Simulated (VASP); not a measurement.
A convergence study with VASP on GaN (zinc blende): a few settings are varied, all else stays as given below, so the limit is that of these other settings. The cell's lengths are 1 % over those of the tabulated start and one atom is moved, so it is off equilibrium.

```xyz
2
Lattice="0.0000 2.2826 2.2826 2.2826 0.0000 2.2826 2.2826 2.2826 0.0000" Properties=species:S:1:pos:R:3 pbc="T T T"
Ga     0.0000     0.0000     0.0000
N      1.2019     1.1413     1.1413
```

Calculation: LDA (Ceperley-Alder, Perdew-Zunger), VASP's LDA PAW potentials (set 64) (plane waves; VASP 6.6.1). The last row used: ADDGRID = .TRUE., 600 eV cut-off, 11×11×11 Γ-centred mesh, Gaussian smearing of 0.050 eV, potentials Ga_d N.

Gaps are read on the run's mesh, which can miss a band edge.

```
setting                                         E (eV/atom)  pressure (GPa)  gap on the mesh (eV)  plane waves
----------------------------------------------  -----------  --------------  --------------------  -----------
ADDGRID = unset, ENCUT = 300, PREC = Low                ___             ___                 1.273          291
ADDGRID = unset, ENCUT = 300, PREC = Normal         -6.9407          -30.22                 1.273          291
ADDGRID = .TRUE., ENCUT = 300, PREC = Normal            ___             ___                 1.273          291
ADDGRID = unset, ENCUT = 300, PREC = Accurate       -6.9397          -30.09                 1.272          291
ADDGRID = .TRUE., ENCUT = 300, PREC = Accurate      -6.9397          -30.08                 1.272          291
ADDGRID = unset, ENCUT = 400, PREC = Low            -6.9339          -14.87                 1.369          444
ADDGRID = unset, ENCUT = 400, PREC = Normal         -6.9335          -14.68                 1.369          444
ADDGRID = .TRUE., ENCUT = 400, PREC = Normal        -6.9335          -14.70                 1.369          444
ADDGRID = unset, ENCUT = 400, PREC = Accurate       -6.9324          -14.76                 1.369          444
ADDGRID = .TRUE., ENCUT = 400, PREC = Accurate      -6.9324          -14.76                 1.369          444
ADDGRID = unset, ENCUT = 500, PREC = Low            -6.9330          -11.66                 1.386          620
ADDGRID = unset, ENCUT = 500, PREC = Normal         -6.9326          -11.51                 1.386          620
ADDGRID = .TRUE., ENCUT = 500, PREC = Normal        -6.9326          -11.50                 1.386          620
ADDGRID = unset, ENCUT = 500, PREC = Accurate       -6.9326          -11.51                 1.386          620
ADDGRID = .TRUE., ENCUT = 500, PREC = Accurate      -6.9326          -11.51                 1.386          620
ADDGRID = unset, ENCUT = 600, PREC = Low            -6.9321          -11.58                 1.386          821
ADDGRID = unset, ENCUT = 600, PREC = Normal         -6.9326          -11.51                 1.386          821
ADDGRID = .TRUE., ENCUT = 600, PREC = Normal        -6.9327          -11.51                 1.386          821
ADDGRID = unset, ENCUT = 600, PREC = Accurate       -6.9327          -11.51                 1.386          821
ADDGRID = .TRUE., ENCUT = 600, PREC = Accurate      -6.9327          -11.51                 1.386          821
```

Q: Complete the blanks.

A: 
- ADDGRID = .TRUE., ENCUT = 300, PREC = Normal, E (eV/atom): -6.9408
- ADDGRID = .TRUE., ENCUT = 300, PREC = Normal, pressure (GPa): -30.19
- ADDGRID = unset, ENCUT = 300, PREC = Low, E (eV/atom): -6.9412
- ADDGRID = unset, ENCUT = 300, PREC = Low, pressure (GPa): -30.36

Left out are rungs that failed or repeat a setting and relaxations that didn't move; long series are thinned to 24 rows.

The compound is GaN in the zinc blende structure, a metastable form; wurtzite is the usual one. The cell was not relaxed at this level, it is distorted from the ideal structure.
